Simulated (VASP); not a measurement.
Here is the system:

```
CELL_PARAMETERS angstrom
      1.57574    -2.24815     0.00000
      1.57574     2.24815     0.00000
      0.00000     0.00000     4.46144
ATOMIC_POSITIONS crystal
  Nb 0.00000 0.00000 0.00000
  Re 0.50000 0.50000 0.50000
```

Computed with PBEsol GGA, VASP's PBE PAW potentials (set 64) (plane waves; VASP). Run with 400 eV cut-off, 16×16×9 Γ-centred mesh, tetrahedra with Blöchl corrections, potentials Nb_sv Re.

Unless said otherwise, spin-orbit coupling is left out, though it shifts the bands of the heavy elements here.

Problem. Tabulate the total density of states (states/eV per cell) against energy (eV; zero at the valence-band maximum or, without a gap, the Fermi level).

Solution. 
```
E (eV) | DOS (states/eV)
    -9.97 |  0.00
    -9.62 |  0.00
    -9.28 |  0.00
    -8.93 |  0.00
    -8.58 |  0.04
    -8.23 | # 0.09
    -7.88 | # 0.13
    -7.53 | ## 0.18
    -7.18 | ## 0.24
    -6.83 | ### 0.27
    -6.59 | ### 0.30
    -6.24 | ##### 0.46
    -5.89 | ######### 0.91
    -5.54 | ########## 0.97
    -5.19 | ############### 1.48
    -4.84 | ################### 1.88
    -4.49 | ######################### 2.44
    -4.14 | ###################### 2.18
    -3.79 | ################# 1.62
    -3.44 | ############################## 2.92
    -3.09 | ######################### 2.45
    -2.74 | ############################ 2.76
    -2.39 | ###################### 2.09
    -2.04 | ########################### 2.64
    -1.69 | ###################### 2.10
    -1.34 | ##################### 2.05
    -0.99 | ############### 1.45
    -0.64 | ######### 0.91
    -0.29 | ########## 0.95
     0.06 | ############ 1.20
     0.29 | ############## 1.39
     0.64 | ##################### 2.07
     0.99 | ####################### 2.22
     1.34 | ######################## 2.31
     1.69 | ###################### 2.10
     2.04 | ################# 1.61
     2.39 | ################### 1.87
     2.74 | ######################### 2.43
     3.09 | ########################### 2.60
     3.44 | ########### 1.10
```
The run held only 14 bands, which are nearly used up at the top of this range, so the last rows may lack states from higher bands and the final drop may not be real.

Within 2 eV below the Fermi level the largest weight inside VASP's projection spheres is Re d, then Nb d.

The structure comes from a computed database's NbRe entry (Cmmm); how it stands against other phases isn't given here. It was relaxed first.
